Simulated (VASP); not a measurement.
Output of a VASP run:

### OSZICAR
```
       N       E                     dE             d eps       ncg     rms          rms(c)
DAV:   1     0.272089567919E+03    0.27209E+03   -0.14645E+04  7798   0.159E+03
DAV:   2     0.142316295767E+02   -0.25786E+03   -0.25393E+03  7874   0.417E+02
DAV:   3    -0.701793513236E+01   -0.21250E+02   -0.20960E+02  9061   0.147E+02
DAV:   4    -0.771504347019E+01   -0.69711E+00   -0.69594E+00  8740   0.297E+01
DAV:   5    -0.774797098948E+01   -0.32928E-01   -0.32927E-01 10469   0.561E+00    0.104E+00
DAV:   6    -0.774608066611E+01    0.18903E-02   -0.17586E-02  9719   0.154E+00    0.628E-01
DAV:   7    -0.774632277027E+01   -0.24210E-03   -0.12386E-02  8903   0.141E+00    0.109E-01
DAV:   8    -0.774650222328E+01   -0.17945E-03   -0.14462E-03  8402   0.495E-01    0.235E-02
DAV:   9    -0.774652556948E+01   -0.23346E-04   -0.61168E-05 10201   0.674E-02    0.847E-03
DAV:  10    -0.774652377999E+01    0.17895E-05   -0.62326E-06  6809   0.258E-02    0.195E-03
DAV:  11    -0.774652420080E+01   -0.42081E-06   -0.95543E-07  4873   0.115E-02
   1 F= -.77465242E+01 E0= -.77465868E+01  d E =0.187790E-03
```

**OUTCAR**
```
------------------------ aborting loop because EDIFF is reached ----------------------------------------
  FORCE on cell =-STRESS in cart. coord.  units (eV):
  Direction    XX          YY          ZZ          XY          YZ          ZX
  --------------------------------------------------------------------------------------
  Total        1.1300713     -0.4551682      0.1182170      0.0000000      0.0000000     -0.5376318
  in kB       24.8836589    -10.0225969      2.6030859      0.0000000      0.0000000    -11.8384088
  external PRESSURE =       5.8213826 kB  Pullay stress =       0.0000000 kB
  volume of cell :       72.76
      direct lattice vectors                 reciprocal lattice vectors
     4.072971000 -2.341857000  0.000000000     0.122760511 -0.213505778 -0.091994055
     4.072971000  2.341857000  0.000000000     0.122760511  0.213505778 -0.091994055
     2.858259000  0.000000000  3.814174000     0.000000000  0.000000000  0.262179963
 POSITION                                       TOTAL-FORCE (eV/Angst)
 -----------------------------------------------------------------------------------
      2.57498      0.00000      0.89252         0.359834      0.000000     -0.127508
      8.47598      0.00000      2.92166        -0.359834      0.000000      0.127508
 -----------------------------------------------------------------------------------
    total drift:                               -0.000039      0.000000     -0.000028
  FREE ENERGIE OF THE ION-ELECTRON SYSTEM (eV)
  ---------------------------------------------------
  free  energy   TOTEN  =        -7.7465242008 eV

  energy  without entropy=       -7.7467119905  energy(sigma->0) =       -7.74658680
```
(Selected blocks of OUTCAR.)

POSCAR:
```
Bi
1
    4.0729710000    -2.3418570000     0.0000000000
    4.0729710000     2.3418570000     0.0000000000
    2.8582590000     0.0000000000     3.8141740000
Bi
2
Direct
  0.2340000000   0.2340000000   0.2340000000
  0.7717410000   0.7717410000   0.7660000000
```

Question: Write an INCAR and KPOINTS that could have produced this output.

Answer: One answer among several that fit: the input of the run itself, PBE GGA, plane waves, VASP's PBE PAW potentials (set 64).

File KPOINTS:
```
kpoints
0
G
9 9 9
0 0 0
```

### INCAR
```
ALGO = Normal
EDIFF = 1E-6
ENCUT = 400
GGA = PE
ISIF = 2
ISMEAR = 1
LASPH = .TRUE.
LCHARG = .FALSE.
LMAXMIX = 4
LREAL = .FALSE.
LWAVE = .FALSE.
NELM = 100
PREC = Accurate
SIGMA = 0.1
SYSTEM = Bi
```

POTCAR, in this order: Bi_d (PBE.64 set). Program: vasp_std.

The compound is Bi in the a7 structure. The cell was not relaxed at this level.
